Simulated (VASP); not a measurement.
Level of theory: LDA (Ceperley-Alder, Perdew-Zunger), VASP's LDA PAW potentials (set 64) (plane waves; VASP 6.6.1).

A VASP calculation is set up with these files.

POSCAR:
```
FeCo
2.7584510
  0.9999999589   0.0000000000   0.0000000000
  0.0000000000   0.9999999589   0.0000000000
  0.0000000000   0.0000000000   0.9999999589
Fe Co
1 1
Cartesian
  0.0000000000   0.0000000000   0.0000000000
  0.4999999794   0.4999999794   0.4999999794
```

**INCAR**
```
! general
SYSTEM   =  FeCo
PREC     =  Accurate
ENCUT    =  400
LREAL    =  .False.
LASPH    =  .True.

! electronic loop
EDIFF    =  1E-7
NELM     =  100
ALGO     =  Normal
LMAXMIX  =  4

! smearing
ISMEAR   =  -5

! spin
ISPIN    =  2

! ions
ISIF     =  2

! output
LWAVE    =  .False.
LCHARG   =  .True.
LORBIT   =  11
NEDOS    =  601
```

**KPOINTS**
```
Automatic mesh
0
Gamma
15 15 15
0 0 0
```

POTCAR, in this order: Fe Co (LDA.64 set). Program: vasp_std. The INCAR's line for the spin-polarised start is left out here.

What VASP printed:

File OSZICAR:
```
       N       E                     dE             d eps       ncg     rms          rms(c)
DAV:   1     0.721456719285E+02    0.72146E+02   -0.67784E+03  7008   0.134E+03
DAV:   2    -0.174331319387E+02   -0.89579E+02   -0.82516E+02  6726   0.255E+02
DAV:   3    -0.194409138983E+02   -0.20078E+01   -0.19506E+01  7650   0.550E+01
DAV:   4    -0.194667785721E+02   -0.25865E-01   -0.25844E-01  8880   0.506E+00
DAV:   5    -0.194671968627E+02   -0.41829E-03   -0.42011E-03  7924   0.559E-01    0.170E+01
DAV:   6    -0.175364945984E+02    0.19307E+01   -0.14316E+01  6888   0.783E+01    0.969E+00
DAV:   7    -0.183117888723E+02   -0.77529E+00   -0.70176E+00  7688   0.692E+01    0.160E+01
DAV:   8    -0.173114266031E+02    0.10004E+01   -0.45843E+00  7982   0.508E+01    0.458E+00
DAV:   9    -0.172947553174E+02    0.16671E-01   -0.12077E-01  8728   0.600E+00    0.213E+00
DAV:  10    -0.172783943247E+02    0.16361E-01   -0.13125E-02  9934   0.211E+00    0.621E-01
DAV:  11    -0.172782186489E+02    0.17568E-03   -0.17120E-03  9356   0.857E-01    0.228E-01
DAV:  12    -0.172782156710E+02    0.29778E-05   -0.23598E-04 10664   0.340E-01    0.581E-02
DAV:  13    -0.172781997451E+02    0.15926E-04   -0.51891E-05 11394   0.167E-01    0.218E-02
DAV:  14    -0.172782033631E+02   -0.36180E-05   -0.27385E-06  9112   0.248E-02    0.881E-03
DAV:  15    -0.172782051593E+02   -0.17962E-05   -0.68114E-07  5948   0.214E-02    0.218E-03
DAV:  16    -0.172782052457E+02   -0.86362E-07   -0.10222E-07  3714   0.425E-03
   1 F= -.17278205E+02 E0= -.17278205E+02  d E =0.000000E+00  mag=     4.2584
```

**OUTCAR**
```
------------------------ aborting loop because EDIFF is reached ----------------------------------------
  FORCE on cell =-STRESS in cart. coord.  units (eV):
  Direction    XX          YY          ZZ          XY          YZ          ZX
  --------------------------------------------------------------------------------------
  Total        0.0142161      0.0142161      0.0142161     -0.0000000      0.0000000      0.0000000
  in kB        1.0851675      1.0851675      1.0851675     -0.0000000      0.0000000      0.0000000
  external PRESSURE =       1.0851675 kB  Pullay stress =       0.0000000 kB
  volume of cell :       20.99
      direct lattice vectors                 reciprocal lattice vectors
     2.758450887  0.000000000  0.000000000     0.362522315  0.000000000  0.000000000
     0.000000000  2.758450887  0.000000000     0.000000000  0.362522315  0.000000000
     0.000000000  0.000000000  2.758450887     0.000000000  0.000000000  0.362522315
  FREE ENERGIE OF THE ION-ELECTRON SYSTEM (eV)
  ---------------------------------------------------
  free  energy   TOTEN  =       -17.2782052457 eV

  energy  without entropy=      -17.2782052457  energy(sigma->0) =      -17.27820525

 total charge

# of ion       s       p       d       tot
------------------------------------------
    1        0.508   0.597   6.267   7.372
    2        0.523   0.579   7.315   8.417
--------------------------------------------------
tot          1.031   1.176  13.582  15.789

 magnetization (x)

# of ion       s       p       d       tot
------------------------------------------
    1       -0.005  -0.029   2.567   2.532
    2       -0.006  -0.033   1.719   1.681
--------------------------------------------------
tot         -0.011  -0.062   4.286   4.213
```
(Selected blocks of OUTCAR.)

The run has a spin-polarised start. For a metal the tetrahedron method with Blöchl corrections gives inexact stress and forces.

The structure comes from a computed database's FeCo entry (Pm-3m); how it stands against other phases isn't given here. It was relaxed first, which changed the volume by -8 %.
